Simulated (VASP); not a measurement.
# PbO: screened Coulomb integrals of an active space by constrained RPA

PbO, molecule in box, 2 atoms in the cell.

| Functional | Screened Coulomb integral, mean over all pairs of target states (eV) | Bare Coulomb integral, mean over all pairs (eV) | Time (s) |
|---|---|---|---|
| LDA | 6.52 | 10.76 | 37 |
| PBE | 6.49 | 10.75 | 49 |
| r2SCAN | 6.85 | 10.74 | 81 |
| PBE0 | 7.43 | 10.64 | 52 |
| HSE06 | 7.08 | 10.64 | 65 |

Limits: states of equal energy are mixed arbitrarily, so only means over all pairs are fixed, not single integrals; states 3 and 4 reach far out, so the box's size bears on the integrals with them; the molecule sits in a small periodic box, and no larger one was tried.

## Input of the first row

INCAR.step1:
```
ENCUT = 420 ; PREC = Accurate
ISMEAR = -1 ; SIGMA = 0.02
LASPH = True ; EDIFF = 1E-7
GGA = CA ; ALGO = Normal
NELM = 150 ; LWAVE = True
LCHARG = False
```

INCAR.step2, as INCAR.step1 but for:
```
- ALGO = Normal
- NELM = 150
+ ALGO = Exact
+ NELM = 1
+ NBANDS = 131
+ LOPTICS = True
```

INCAR.step3:
```
ENCUT = 420 ; PREC = Accurate
ISMEAR = -1 ; SIGMA = 0.02
LASPH = True ; GGA = CA
ALGO = CRPA ; NBANDS = 132
ENCUTGW = 90 ; PRECFOCK = Fast
LOCALIZED_BASIS = BLOCH ; LWAVE = False
LCHARG = False ; NCRPA_BANDS = 10 11 12 13
NTARGET_STATES = 10 11 12 13
```

KPOINTS:
```
k-points
0
Gamma
  1 1 1
```

POSCAR:
```
PbO
1.0
    5.0000000000      0.0000000000      0.0000000000
    0.0000000000      5.0000000000      0.0000000000
    0.0000000000      0.0000000000      6.9200000000
O Pb
1 1
Direct
    0.5000000000      0.5000000000      0.3611406700
    0.5000000000      0.5000000000      0.6388593300
```

Commands (each step's output is kept before the next begins):
```
cat potpaw_LDA.64/O_GW/POTCAR potpaw_LDA.64/Pb_d_GW/POTCAR > POTCAR
cp INCAR.step1 INCAR
mpirun -np 4 vasp_std > vasp.out
cp INCAR.step2 INCAR
mpirun -np 4 vasp_std > vasp.out
cp INCAR.step3 INCAR
mpirun -np 4 vasp_std > vasp.out
```

Changes of the last row against the first:
```
(all steps)
- GGA = CA
+ GGA = PE
+ LHFCALC = True
+ HFSCREEN = 0.2
- cat potpaw_LDA.64/O_GW/POTCAR potpaw_LDA.64/Pb_d_GW/POTCAR > POTCAR
+ cat potpaw_PBE.64/O_GW/POTCAR potpaw_PBE.64/Pb_d_GW/POTCAR > POTCAR
```

VASP 6.6.1 took 37 s on 4 cores (Intel Xeon Platinum 8488C (Sapphire Rapids)), a shared host.
